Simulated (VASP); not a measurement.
Computed with r2SCAN meta-GGA, VASP's PBE PAW potentials (set 64) (plane waves; VASP 6.6.1).

Input for VASP

### INCAR
```
! general
SYSTEM  = Co3Ge2
PREC    = Accurate
ENCUT   = 400
LREAL   = .FALSE.   ! projection in real space or not
LASPH   = .TRUE.   ! aspherical one-centre terms

! electronic loop
EDIFF   = 1E-6   ! SCF stop (eV)
NELM    = 100   ! most electronic steps
ALGO    = Normal   ! blocked Davidson
LMAXMIX = 4
LMIXTAU = .TRUE.

! smearing
ISMEAR  = 1
SIGMA   = 0.1   ! width (eV)

! functional
METAGGA = R2SCAN

! spin
ISPIN   = 2   ! spin-polarised

! ions
IBRION  = 2   ! conjugate gradients
NSW     = 60   ! most ionic steps
ISIF    = 3   ! ions, shape and volume
EDIFFG  = -0.02

! output
LWAVE   = .FALSE.
LCHARG  = .FALSE.
LORBIT  = 10
```

### KPOINTS
```
kpoints
0
G
8 8 6
0 0 0
```

**POSCAR**
```
Co3Ge2
1
    3.8964751792     0.0000000000     0.0000000000
   -1.9482375895     3.3744469523    -0.0000000000
    0.0000000000     0.0000000000     4.8319131558
Co Ge
3 2
Direct
  0.6666670000   0.3333330000   0.2418847415
  0.6666670000   0.3333330000   0.7581152585
  0.0000000000   0.0000000000   0.5000000000
  0.0000000000   0.0000000000   1.0000000000
  0.3333330000   0.6666670000   0.5000000000
```

POTCAR, in this order: Co Ge_d (PBE.64 set). Program: vasp_std. The INCAR's line for the spin-polarised start is left out here.

Output

### OSZICAR
```
       N       E                     dE             d eps       ncg     rms          rms(c)
DAV:   1     0.398960678962E+03    0.39896E+03   -0.21648E+04  6050   0.358E+03
DAV:   2    -0.303353234428E+01   -0.40199E+03   -0.38998E+03  5440   0.682E+02
DAV:   3    -0.745983341604E+02   -0.71565E+02   -0.69549E+02  5448   0.211E+02
DAV:   4    -0.779924525788E+02   -0.33941E+01   -0.33647E+01  6300   0.563E+01
DAV:   5    -0.780708900090E+02   -0.78437E-01   -0.78360E-01  6446   0.807E+00    0.224E+01
DAV:   6    -0.794204060214E+02   -0.13495E+01   -0.88053E+01  5792   0.125E+02    0.403E+01
DAV:   7    -0.711760257917E+02    0.82444E+01   -0.65935E+01  5770   0.107E+02    0.184E+01
DAV:   8    -0.671111100587E+02    0.40649E+01   -0.12168E+01  6174   0.609E+01    0.359E+00
DAV:   9    -0.674659332712E+02   -0.35482E+00   -0.33550E+00  7180   0.205E+01    0.319E+00
DAV:  10    -0.674233470237E+02    0.42586E-01   -0.45088E-01  5954   0.971E+00    0.159E+00
DAV:  11    -0.674254713037E+02   -0.21243E-02   -0.10782E-01  6534   0.433E+00    0.610E-01
DAV:  12    -0.674305587325E+02   -0.50874E-02   -0.30764E-02  6730   0.158E+00    0.395E-01
DAV:  13    -0.674333013427E+02   -0.27426E-02   -0.12046E-02  7610   0.956E-01    0.289E-01
DAV:  14    -0.674342031190E+02   -0.90178E-03   -0.39753E-03  6690   0.801E-01    0.146E-01
DAV:  15    -0.674344756121E+02   -0.27249E-03   -0.93275E-04  6262   0.290E-01    0.706E-02
DAV:  16    -0.674345337768E+02   -0.58165E-04   -0.25899E-04  6678   0.137E-01    0.453E-02
DAV:  17    -0.674345456475E+02   -0.11871E-04   -0.10899E-04  5870   0.102E-01    0.331E-02
DAV:  18    -0.674345507210E+02   -0.50735E-05   -0.55514E-05  6560   0.758E-02    0.187E-02
DAV:  19    -0.674345531979E+02   -0.24769E-05   -0.15158E-05  6406   0.346E-02    0.118E-02
DAV:  20    -0.674345541625E+02   -0.96453E-06   -0.59186E-06  4044   0.277E-02
   1 F= -.67434554E+02 E0= -.67435422E+02  d E =-.674346E+02  mag=     2.7685
```

### OUTCAR
```
------------------------ aborting loop because EDIFF is reached ----------------------------------------
  FORCE on cell =-STRESS in cart. coord.  units (eV):
  Direction    XX          YY          ZZ          XY          YZ          ZX
  --------------------------------------------------------------------------------------
  Total       -0.0436881     -0.0436881      0.0987695     -0.0000000      0.0000000     -0.0000000
  in kB       -1.1017417     -1.1017420      2.4908057     -0.0000000      0.0000000     -0.0000000
  external PRESSURE =       0.0957740 kB  Pullay stress =       0.0000000 kB
  volume of cell :       63.53
      direct lattice vectors                 reciprocal lattice vectors
     3.896475179  0.000000000  0.000000000     0.256642210  0.148172429  0.000000000
    -1.948237589  3.374446952  0.000000000     0.000000000  0.296344857  0.000000000
     0.000000000  0.000000000  4.831913156     0.000000000  0.000000000  0.206957362
 POSITION                                       TOTAL-FORCE (eV/Angst)
 -----------------------------------------------------------------------------------
      1.94824      1.12481      1.16877        -0.000000      0.000000      0.002559
      1.94824      1.12481      3.66315        -0.000000      0.000000     -0.002559
      0.00000      0.00000      2.41596        -0.000000      0.000000      0.000000
      0.00000      0.00000      0.00000        -0.000000      0.000000      0.000000
     -0.00000      2.24963      2.41596         0.000000     -0.000000      0.000000
 -----------------------------------------------------------------------------------
    total drift:                                0.000708     -0.000410      0.000000
  FREE ENERGIE OF THE ION-ELECTRON SYSTEM (eV)
  ---------------------------------------------------
  free  energy   TOTEN  =       -67.4345541625 eV

  energy  without entropy=      -67.4371590815  energy(sigma->0) =      -67.43542247

 total charge

# of ion       s       p       d       tot
------------------------------------------
    1        0.445   0.529   7.356   8.331
    2        0.445   0.529   7.356   8.331
    3        0.494   0.660   7.550   8.704
    4        1.077   1.228  10.089  12.395
    5        1.106   1.311  10.137  12.553
--------------------------------------------------
tot          3.568   4.257  42.489  50.313

 magnetization (x)

# of ion       s       p       d       tot
------------------------------------------
    1        0.007  -0.006   1.257   1.258
    2        0.007  -0.006   1.257   1.258
    3       -0.006  -0.033   0.554   0.515
    4       -0.003  -0.041  -0.015  -0.059
    5       -0.002  -0.057  -0.013  -0.072
--------------------------------------------------
tot          0.004  -0.142   3.039   2.901

 reached required accuracy - stopping structural energy minimisation
```
(Selected blocks of OUTCAR.)

**OUTCAR**
```
 val. band max:        9.2597313936   @ k =   0.1250   0.1250   0.0000

 cond. band min:       9.2755726599   @ k =   0.2500   0.0000   0.0000


 Fermi energy:         9.2681031039

 spin component 1

 k-point     1 :       0.0000    0.0000    0.0000
  band No.  band energies     occupation
      1     -16.0256      1.00000
      2     -15.9823      1.00000
      3     -15.9823      1.00000
      4     -15.9121      1.00000
      5     -15.9121      1.00000
      6     -15.7995      1.00000
      7     -15.7880      1.00000
      8     -15.7880      1.00000
      9     -15.7789      1.00000
     10     -15.7789      1.00000
     11      -3.6486      1.00000
     12       1.2125      1.00000
     13       3.4434      1.00000
     14       4.3378      1.00000
     15       4.3378      1.00000
     16       5.3783      1.00000
     17       5.7507      1.00000
     18       5.7508      1.00000
     19       6.0333      1.00000
     20       6.0334      1.00000
     21       6.9403      1.00000
     22       6.9403      1.00000
     23       7.7281      1.00000
     24       7.7282      1.00000
     25       8.2637      1.00000
     26       8.2638      1.00000
     27       8.6591      1.00000
     28       9.5781     -0.00005
     29      11.6824      0.00000
     30      11.6825      0.00000
     31      13.0389      0.00000
     32      13.2280      0.00000
     33      13.2280      0.00000
     34      14.1472      0.00000

 k-point     2 :       0.1250    0.0000    0.0000
  band No.  band energies     occupation
      1     -16.0246      1.00000
      2     -15.9826      1.00000
      3     -15.9824      1.00000
      4     -15.9138      1.00000
      5     -15.9117      1.00000
      6     -15.7988      1.00000
      7     -15.7880      1.00000
      8     -15.7868      1.00000
      9     -15.7799      1.00000
     10     -15.7788      1.00000
     11      -3.4411      1.00000
     12       1.1459      1.00000
...
```

The run has a spin-polarised start.

The structure comes from a computed database's Co3Ge2 entry (P-6m2); how it stands against other phases isn't given here. It was relaxed first. The start is the result of an earlier pass.
